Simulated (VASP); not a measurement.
Level of theory: HSE06 screened hybrid, VASP's PBE PAW potentials (set 64) (plane waves; VASP 6.6.1).

A VASP calculation is set up with these files.

**INCAR**
```
PREC  =  Normal
HFSCREEN  =  0.2   ! 1/Angstrom
MAGMOM  =  72*0.0139
SIGMA  =  0.05
LASPH  =  T   ! aspherical one-centre terms
SYSTEM  =  Ga35InN36
PRECFOCK  =  Fast
ALGO  =  Normal
ISYM  =  0
LMAXMIX  =  4
NUPDOWN  =  1
NELECT  =  291.0
LREAL  =  Auto   ! projection in real space or not
LWAVE  =  F
ISIF  =  0
LHFCALC  =  T
EDIFF  =  1E-5   ! SCF stop (eV)
NELM  =  50   ! most electronic steps
ISPIN  =  2
LORBIT  =  10
NELMIN  =  4
ISMEAR  =  0   ! Gaussian
GGA  =  PE
AEXX  =  0.25
ENCUT  =  400   ! plane-wave cut-off (eV)
LCHARG  =  F
```

**KPOINTS**
```
Automatic mesh
0
Gamma
1 1 1
0 0 0
```

POSCAR:
```
Ga35InN36
1
    4.8683178927    -8.4321738171     0.0000000000
    4.8683178927     8.4321738171     0.0000000000
    0.0000000000     0.0000000000    10.5562839806
Ga N In
35 36 1
Direct
  0.2219353231   0.1106510845   0.2500358791
  0.1100364330   0.2203948633   0.9998326629
  0.2219218387   0.1107670481   0.7492194362
  0.1086365758   0.2200678603   0.4997800560
  0.2188826430   0.4427561955   0.2460749413
  0.1101223704   0.5563770823   0.9998548402
  0.2193819556   0.4428783550   0.7545597520
  0.1085322113   0.5547502396   0.4997224463
  0.2220859217   0.7778903221   0.2501161430
  0.1109858703   0.8887535905   0.9995103090
  0.2220217695   0.7773495635   0.7491711602
  0.1108726047   0.8885566020   0.4994777876
  0.5551835942   0.1107773940   0.2506211205
  0.4435593980   0.2203651871   0.9997869617
  0.5555997738   0.1108973770   0.7496488125
  0.4443479464   0.2201695136   0.4998608646
  0.5567465165   0.4425228805   0.2461090041
  0.4443747271   0.5555164544   0.0004598243
  0.5565066347   0.4428337722   0.7545436407
  0.5569016690   0.7804582378   0.2461533247
  0.4436853560   0.8897649205   0.9998387330
  0.5566601974   0.7800086034   0.7545100223
  0.4444625446   0.8904447448   0.4998510153
  0.8889063755   0.1108645176   0.2505521999
  0.7777844997   0.2221883139   0.0003890074
  0.8885624058   0.1109864742   0.7495564497
  0.7774380741   0.2218873561   0.4994553856
  0.8888843661   0.4447099573   0.2505499183
  0.7792450077   0.5560930253   0.9998724475
  0.8884574954   0.4439254670   0.7496712942
  0.7788033137   0.5547967711   0.4998759686
  0.8889442305   0.7777706847   0.2501232148
  0.7794037684   0.8898101215   0.9998154112
  0.8885775428   0.7773940654   0.7492441080
  0.7790037652   0.8903166365   0.4997772673
  0.2217577156   0.1105345752   0.4385889569
  0.1100450666   0.2200809126   0.1870586012
  0.2218747404   0.1106016909   0.9372395167
  0.1106703212   0.2220633568   0.6884922018
  0.2023308482   0.4342959298   0.4311200335
  0.1100840035   0.5566395931   0.1870570208
  0.2201286887   0.4433898648   0.9424121067
  0.1105358325   0.5548463004   0.6884433846
  0.2218297809   0.7775379109   0.4386462693
  0.1109487393   0.8887215934   0.1878829746
  0.2220546432   0.7779649142   0.9372176620
  0.1108905892   0.8885479987   0.6876349892
  0.5552962783   0.1107885351   0.4387481655
  0.4431673579   0.2199315286   0.1870101782
  0.5560257700   0.1113034498   0.9377407683
  0.4444976164   0.2219835426   0.6885693474
  0.5646172708   0.4344072163   0.4312185436
  0.4442210679   0.5552832736   0.1894446094
  0.5563158741   0.4433111558   0.9423750972
  0.4441315968   0.5552323979   0.7088826828
  0.5647759104   0.7964780514   0.4312002311
  0.4433236081   0.8896101612   0.1870568835
  0.5564413335   0.7795915728   0.9423573159
  0.4445840419   0.8887342785   0.6885293301
  0.8883917328   0.1106483236   0.4387394574
  0.7776879555   0.2221691264   0.1889407652
  0.8885547121   0.1112666708   0.9376692410
  0.7775500909   0.2219725819   0.6876868299
  0.8883158192   0.4440254320   0.4386882478
  0.7794853329   0.5565038699   0.1871184363
  0.8885504147   0.4439154792   0.9377590500
  0.7772813219   0.5549130686   0.6885165754
  0.8888556389   0.7775055789   0.4386649837
  0.7796424486   0.8897196500   0.1870660689
  0.8891067169   0.7778033843   0.9372717119
  0.7774389224   0.8887761740   0.6884631661
  0.4437654777   0.5550165738   0.5018211861
```

POTCAR, in this order: Ga N In (PBE.64 set). Program: vasp_gam. Read from the step before: WAVECAR.

The resulting files:

OSZICAR:
```
       N       E                     dE             d eps       ncg     rms          rms(c)
DAV:   1    -0.509784314060E+03   -0.50978E+03   -0.22594E+01   744   0.124E+01    0.961E+00
DAV:   2    -0.509967682602E+03   -0.18337E+00   -0.74465E-01   897   0.149E+00    0.660E+00
DAV:   3    -0.509919865780E+03    0.47817E-01   -0.49053E-02   843   0.561E-01    0.385E+00
DAV:   4    -0.509899708302E+03    0.20157E-01   -0.21934E-02   834   0.303E-01    0.219E+00
DAV:   5    -0.509892969059E+03    0.67392E-02   -0.47364E-03   834   0.135E-01    0.123E+00
DAV:   6    -0.509890539516E+03    0.24295E-02   -0.13780E-03   834   0.823E-02    0.686E-01
DAV:   7    -0.509889722288E+03    0.81723E-03   -0.51981E-04   834   0.535E-02    0.384E-01
DAV:   8    -0.509889471898E+03    0.25039E-03   -0.25839E-04   870   0.335E-02    0.214E-01
DAV:   9    -0.509889401079E+03    0.70819E-04   -0.96844E-05   750   0.164E-02    0.120E-01
DAV:  10    -0.509889381751E+03    0.19328E-04   -0.42362E-05   573   0.115E-02    0.665E-02
DAV:  11    -0.509889378850E+03    0.29013E-05   -0.23749E-05   471   0.951E-03
   1 F= -.50988938E+03 E0= -.50988938E+03  d E =-.454767E-10  mag=     1.0000
```

**OUTCAR**
```
------------------------ aborting loop because EDIFF is reached ----------------------------------------
  volume of cell :      866.68
      direct lattice vectors                 reciprocal lattice vectors
     4.868317893 -8.432173817  0.000000000     0.102704879 -0.059296690  0.000000000
     4.868317893  8.432173817  0.000000000     0.102704879  0.059296690  0.000000000
     0.000000000  0.000000000 10.556283981     0.000000000  0.000000000  0.094730305
  FREE ENERGIE OF THE ION-ELECTRON SYSTEM (eV)
  ---------------------------------------------------
  free  energy   TOTEN  =      -509.8893788499 eV

  energy  without entropy=     -509.8893788498  energy(sigma->0) =     -509.88937885

  exchange ACFDT corr.  =         0.00000000  see jH, gK, PRB 81, 115126

 total charge

# of ion       s       p       d       tot
------------------------------------------
    1        1.036   1.404   0.384   2.825
    2        1.037   1.421   0.392   2.850
    3        1.032   1.406   0.386   2.824
    4        1.040   1.435   0.400   2.875
    5        1.036   1.426   0.395   2.857
    6        1.037   1.421   0.392   2.850
    7        1.035   1.424   0.393   2.852
    8        1.040   1.435   0.400   2.875
    9        1.036   1.404   0.384   2.824
   10        1.036   1.404   0.384   2.823
   11        1.032   1.406   0.386   2.823
   12        1.042   1.421   0.390   2.852
   13        1.040   1.402   0.384   2.825
   14        1.037   1.421   0.392   2.850
   15        1.036   1.412   0.387   2.836
   16        1.040   1.435   0.400   2.875
   17        1.036   1.426   0.395   2.857
   18        1.029   1.384   0.380   2.793
   19        1.035   1.424   0.393   2.852
   20        1.036   1.426   0.395   2.857
   21        1.037   1.421   0.392   2.850
   22        1.035   1.424   0.393   2.853
   23        1.040   1.435   0.400   2.874
   24        1.040   1.402   0.384   2.826
   25        1.035   1.399   0.383   2.817
   26        1.036   1.412   0.387   2.836
   27        1.030   1.410   0.387   2.827
   28        1.040   1.402   0.384   2.826
   29        1.037   1.421   0.392   2.850
   30        1.036   1.412   0.387   2.836
   31        1.040   1.435   0.400   2.875
   32        1.036   1.404   0.384   2.824
   33        1.037   1.421   0.392   2.850
   34        1.032   1.406   0.386   2.824
   35        1.040   1.436   0.400   2.875
   36        1.249   2.447   0.000   3.696
   37        1.249   2.455   0.000   3.703
   38        1.251   2.449   0.000   3.700
   39        1.247   2.449   0.000   3.696
   40        1.259   2.452   0.000   3.711
   41        1.249   2.455   0.000   3.703
   42        1.249   2.455   0.000   3.704
   43        1.247   2.449   0.000   3.696
   44        1.249   2.447   0.000   3.696
   45        1.248   2.449   0.000   3.698
   46        1.251   2.449   0.000   3.700
   47        1.246   2.452   0.000   3.699
   48        1.245   2.462   0.000   3.707
   49        1.249   2.455   0.000   3.703
   50        1.249   2.451   0.000   3.701
   51        1.247   2.449   0.000   3.696
   52        1.259   2.452   0.000   3.711
   53        1.250   2.441   0.000   3.692
   54        1.249   2.455   0.000   3.704
   55        1.265   2.445   0.000   3.710
   56        1.259   2.452   0.000   3.711
   57        1.249   2.454   0.000   3.703
   58        1.249   2.455   0.000   3.704
   59        1.247   2.449   0.000   3.696
   60        1.245   2.462   0.000   3.708
   61        1.251   2.445   0.000   3.696
   62        1.249   2.451   0.000   3.701
   63        1.246   2.453   0.000   3.699
   64        1.245   2.463   0.000   3.708
   65        1.249   2.454   0.000   3.703
   66        1.249   2.451   0.000   3.701
   67        1.247   2.449   0.000   3.696
   68        1.249   2.447   0.000   3.696
   69        1.249   2.454   0.000   3.703
   70        1.251   2.449   0.000   3.700
   71        1.247   2.449   0.000   3.696
   72        1.216   1.645   0.480   3.342
--------------------------------------------------
tot         82.480 139.480  14.143 236.103

 magnetization (x)

# of ion       s       p       d       tot
------------------------------------------
    1        0.005   0.000  -0.000   0.005
    2        0.003   0.001   0.000   0.004
    3       -0.001  -0.000   0.000  -0.001
    4        0.004   0.003   0.001   0.008
    5        0.002   0.006  -0.000   0.009
    6        0.003   0.001   0.000   0.004
    7        0.001   0.004  -0.000   0.004
    8        0.004   0.003   0.001   0.008
    9        0.005   0.000  -0.000   0.005
   10        0.004   0.001  -0.000   0.005
   11       -0.001  -0.000   0.000  -0.001
   12        0.012   0.011   0.000   0.023
   13        0.010   0.001  -0.000   0.011
...
```
(Selected blocks of OUTCAR.)

The cell is charged, with a uniform compensating background. The supercell is sampled at Γ alone, which is coarse: total energies, pressure and levels can be off, energies of defects by several tenths of an eV.

The cell is a supercell with a defect, built from GaN (wurtzite): In_Ga, charge -3. Indium has as many valence electrons as the gallium it replaces, so the three extra electrons fill conduction-band states, and this is not a charge state with electrons in a level in the gap. The unpaired electron is partly concentrated on indium and its nitrogen neighbours. The total moment was held at 1 μB. The cell's shape comes from a PBE relaxation.
